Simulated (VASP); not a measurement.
Calculation: modified Becke-Johnson potential (mBJ), VASP's LDA PAW potentials (set 64) (plane waves; VASP).

Input for VASP

File KPOINTS_OPT:
```
k-points along high-symmetry lines
16
Line-mode
Reciprocal
  0.000000   0.000000   0.000000 ! GAMMA
  0.000000   0.500000   0.000000 ! X

  0.000000   0.500000   0.000000 ! X
  0.500000   0.500000   0.000000 ! M

  0.500000   0.500000   0.000000 ! M
  0.000000   0.000000   0.000000 ! GAMMA

  0.000000   0.000000   0.000000 ! GAMMA
  0.500000   0.500000   0.500000 ! R

  0.500000   0.500000   0.500000 ! R
  0.000000   0.500000   0.000000 ! X

  0.500000   0.500000   0.500000 ! R
  0.500000   0.500000   0.000000 ! M
```

### INCAR
```
# general
SYSTEM   =  BaSnO3
PREC     =  Accurate
ENCUT    =  520   # plane-wave cut-off (eV)
LREAL    =  .False.
LASPH    =  .True.   # aspherical one-centre terms

# electronic loop
EDIFF    =  1E-6   # SCF stop (eV)
NELM     =  200
ALGO     =  Normal
LMAXMIX  =  4
LMIXTAU  =  .True.

# smearing
ISMEAR   =  0   # Gaussian
SIGMA    =  0.05   # width (eV)

# functional
METAGGA  =  MBJ

# ions
ISIF     =  0

# output
LWAVE    =  .False.
LCHARG   =  .False.
```

**POSCAR**
```
BaSnO3
1
    4.0566297079     0.0000000000     0.0000000000
    0.0000000000     4.0566297079     0.0000000000
    0.0000000000     0.0000000000     4.0566297079
Ba Sn O
1 1 3
Direct
  0.0000000000   0.0000000000   0.0000000000
  0.5000000000   0.5000000000   0.5000000000
  0.5000000000   0.0000000000   0.5000000000
  0.0000000000   0.5000000000   0.5000000000
  0.5000000000   0.5000000000   0.0000000000
```

KPOINTS:
```
Regular mesh
0
Gamma
  6 6 6
0 0 0
```

POTCAR, in this order: Ba_sv Sn_d O (LDA.64 set). Program: vasp_std. Read from the step before: WAVECAR.

**OSZICAR**
```
...
DAV: 162    -0.181616415700E+03    0.63390E+01   -0.17707E+01  1222   0.319E+01    0.540E+00
DAV: 163    -0.782433944028E+03   -0.60082E+03   -0.59328E+03  1561   0.694E+02    0.208E+01
DAV: 164    -0.167139343362E+03    0.61529E+03   -0.15676E+03  1179   0.180E+02    0.837E+00
DAV: 165    -0.178290668436E+03   -0.11151E+02   -0.25454E+02  1032   0.867E+01    0.627E+00
DAV: 166    -0.176848562091E+03    0.14421E+01   -0.15620E+02  1033   0.193E+02    0.628E+00
DAV: 167    -0.182636654554E+03   -0.57881E+01   -0.32697E+01  1114   0.449E+01    0.545E+00
DAV: 168    -0.183146808125E+03   -0.51015E+00   -0.17205E+01  1073   0.675E+01    0.558E+00
DAV: 169    -0.248568564321E+03   -0.65422E+02   -0.83630E+02  1309   0.195E+02    0.125E+01
DAV: 170    -0.178821164658E+03    0.69747E+02   -0.48409E+02  1090   0.907E+01    0.743E+00
DAV: 171    -0.184362650957E+03   -0.55415E+01   -0.38871E+01  1072   0.305E+01    0.688E+00
DAV: 172    -0.180430669086E+03    0.39320E+01   -0.34134E+01  1215   0.546E+01    0.593E+00
DAV: 173    -0.190698595989E+03   -0.10268E+02   -0.73107E+01  1212   0.682E+01    0.823E+00
DAV: 174    -0.194658138539E+03   -0.39595E+01   -0.19726E+01  1522   0.263E+01    0.740E+00
DAV: 175    -0.181898154049E+03    0.12760E+02   -0.12872E+02  1009   0.608E+01    0.675E+00
DAV: 176    -0.182809679521E+03   -0.91153E+00   -0.90746E+00  1048   0.251E+01    0.732E+00
DAV: 177    -0.181266239993E+03    0.15434E+01   -0.25028E+00  1148   0.133E+01    0.718E+00
DAV: 178    -0.182277599380E+03   -0.10114E+01   -0.89462E-01  1044   0.789E+00    0.747E+00
DAV: 179    -0.182497112238E+03   -0.21951E+00   -0.30515E+01  1136   0.101E+02    0.763E+00
DAV: 180    -0.184046104928E+03   -0.15490E+01   -0.85722E+00  1032   0.274E+01    0.761E+00
DAV: 181    -0.185587059070E+03   -0.15410E+01   -0.27031E+00  1250   0.133E+01    0.747E+00
DAV: 182    -0.189127085603E+03   -0.35400E+01   -0.91441E+01  1001   0.614E+01    0.694E+00
DAV: 183    -0.186220889369E+03    0.29062E+01   -0.29246E+01  1022   0.707E+01    0.578E+00
DAV: 184    -0.187417282546E+03   -0.11964E+01   -0.80136E+00  1030   0.256E+01    0.543E+00
DAV: 185    -0.187639924707E+03   -0.22264E+00   -0.25156E+00  1136   0.127E+01    0.560E+00
DAV: 186    -0.187772055828E+03   -0.13213E+00   -0.31004E-01  1156   0.522E+00    0.556E+00
DAV: 187    -0.189687077934E+03   -0.19150E+01   -0.18144E+01  1076   0.327E+01    0.664E+00
DAV: 188    -0.257727503442E+03   -0.68040E+02   -0.56626E+02  1383   0.134E+02    0.127E+01
DAV: 189    -0.270345843147E+03   -0.12618E+02   -0.89934E+01  1172   0.842E+01    0.137E+01
DAV: 190    -0.180905615445E+03    0.89440E+02   -0.72163E+02  1174   0.151E+02    0.672E+00
DAV: 191    -0.190518010458E+03   -0.96124E+01   -0.56818E+01  1183   0.376E+01    0.670E+00
DAV: 192    -0.240525320281E+03   -0.50007E+02   -0.36723E+02  1235   0.981E+01    0.108E+01
DAV: 193    -0.236389927546E+04   -0.21234E+04   -0.10683E+04  1482   0.131E+03    0.467E+01
DAV: 194    -0.134263998087E+03    0.22296E+04   -0.40603E+03  1275   0.348E+02    0.901E+00
DAV: 195    -0.169201144637E+03   -0.34937E+02   -0.49220E+02  1074   0.128E+02    0.895E+00
DAV: 196    -0.181006702652E+03   -0.11806E+02   -0.11005E+02  1216   0.664E+01    0.822E+00
DAV: 197    -0.180976512553E+03    0.30190E-01   -0.44017E+01  1055   0.556E+01    0.574E+00
DAV: 198    -0.183723387959E+03   -0.27469E+01   -0.20821E+01  1145   0.307E+01    0.730E+00
DAV: 199    -0.190216808261E+03   -0.64934E+01   -0.31951E+01  1209   0.408E+01    0.644E+00
DAV: 200    -0.187381945965E+03    0.28349E+01   -0.27162E+01  1072   0.510E+01
   1 F= -.18738195E+03 E0= -.18738170E+03  d E =-.490754E-03
       N       E                     dE             ncg
       N       E                     dE             ncg
       N       E                     dE             ncg
       N       E                     dE             ncg
       N       E                     dE             ncg
```

Problem. The electronic loop did not converge. What happens with NELM = 300, IMIX = 1, AMIX = 0.1?

Solution. The program stopped with an error.
**OSZICAR**
```
...
DAV: 142    -0.178693718613E+03    0.14695E+01   -0.14873E+02  1018   0.906E+01    0.357E+00
DAV: 143    -0.179148150669E+03   -0.45443E+00   -0.13001E+02  1008   0.885E+01    0.225E+00
DAV: 144    -0.182793506458E+03   -0.36454E+01   -0.14735E+02  1002   0.806E+01    0.489E+00
DAV: 145    -0.180040840685E+03    0.27527E+01   -0.10449E+02  1000   0.793E+01    0.176E+00
DAV: 146    -0.178407370595E+03    0.16335E+01   -0.28383E+01  1016   0.498E+01    0.128E+00
DAV: 147    -0.180541815732E+03   -0.21344E+01   -0.37743E+01  1016   0.441E+01    0.285E+00
DAV: 148    -0.214670463393E+03   -0.34129E+02   -0.58237E+02  1176   0.196E+02    0.835E+00
DAV: 149    -0.176733392491E+03    0.37937E+02   -0.31002E+02  1163   0.136E+02    0.277E+00
DAV: 150    -0.175951738823E+03    0.78165E+00   -0.91699E+01  1083   0.805E+01    0.228E+00
DAV: 151    -0.179330800656E+03   -0.33791E+01   -0.13160E+02  1070   0.921E+01    0.287E+00
DAV: 152    -0.176151743947E+03    0.31791E+01   -0.90878E+01  1043   0.711E+01    0.219E+00
DAV: 153    -0.204509625767E+03   -0.28358E+02   -0.46367E+02  1048   0.180E+02    0.663E+00
DAV: 154    -0.182431163784E+03    0.22078E+02   -0.67730E+02  1219   0.198E+02    0.576E+00
DAV: 155    -0.177420475113E+03    0.50107E+01   -0.40190E+01  1200   0.577E+01    0.297E+00
DAV: 156    -0.177252233426E+03    0.16824E+00   -0.15744E+01  1045   0.304E+01    0.192E+00
DAV: 157    -0.182321565870E+03   -0.50693E+01   -0.20481E+01  1071   0.297E+01    0.406E+00
DAV: 158    -0.215409816715E+03   -0.33088E+02   -0.78037E+02  1113   0.234E+02    0.808E+00
DAV: 159    -0.254481446849E+03   -0.39072E+02   -0.22068E+02  1518   0.119E+02    0.109E+01
DAV: 160    -0.163738635757E+03    0.90743E+02   -0.62288E+02  1265   0.238E+02    0.553E+00
DAV: 161    -0.227679790684E+03   -0.63941E+02   -0.47650E+02  1472   0.212E+02    0.858E+00
DAV: 162    -0.171621022161E+03    0.56059E+02   -0.44444E+02  1078   0.131E+02    0.525E+00
DAV: 163    -0.176349950864E+03   -0.47289E+01   -0.40919E+02  1024   0.147E+02    0.682E+00
DAV: 164    -0.102862337756E+06   -0.10269E+06   -0.12290E+06  1480   0.773E+04    0.260E+02
DAV: 165    -0.129913070810E+03    0.10273E+06   -0.16656E+04  1581   0.115E+03    0.453E+01
DAV: 166    -0.153847345270E+03   -0.23934E+02   -0.42378E+03  1551   0.389E+02    0.218E+01
DAV: 167    -0.335048496087E+03   -0.18120E+03   -0.25135E+03  1840   0.323E+02    0.181E+01
DAV: 168    -0.403022928764E+06   -0.40269E+06   -0.40311E+06  1251   0.409E+02    0.188E+01
DAV: 169    -0.121872560039E+06    0.28115E+06   -0.12086E+06  1880   0.140E+03    0.110E+02
DAV: 170    -0.266504064835E+03    0.12161E+06   -0.12023E+04  1433   0.776E+02    0.335E+01
DAV: 171    -0.475922810378E+03   -0.20942E+03   -0.39253E+03  1472   0.280E+02    0.110E+01
DAV: 172    -0.630184254112E+04   -0.58259E+04   -0.61782E+04  1205   0.213E+02    0.144E+01
DAV: 173    -0.301648006835E+05   -0.23863E+05   -0.30052E+05  1338   0.144E+02    0.804E+00
DAV: 174    -0.248133275984E+06   -0.21797E+06   -0.24800E+06  1182   0.147E+02    0.153E+01
DAV: 175    -0.116450032321E+05    0.23649E+06   -0.10979E+05  1349   0.329E+02    0.192E+01
DAV: 176    -0.317964096101E+06   -0.30632E+06   -0.31793E+06  1244   0.278E+02    0.888E+00
DAV: 177    -0.795628437016E+07   -0.76383E+07   -0.79562E+07  1147   0.186E+02    0.182E+01
DAV: 178    -0.167342605485E+04    0.79546E+07   -0.15179E+04  1228   0.100E+02    0.166E+01
DAV: 179    -0.271136337902E+04   -0.10379E+04   -0.25475E+04  1148   0.118E+02    0.184E+01
DAV: 180    -0.178654070777E+07   -0.17838E+07   -0.17864E+07  1124   0.131E+02    0.266E+01
DAV: 181    -0.987999262802E+04    0.17767E+07   -0.98258E+04  1179   0.184E+02    0.268E+01
```

The compound is BaSnO3 in the cubic perovskite structure.
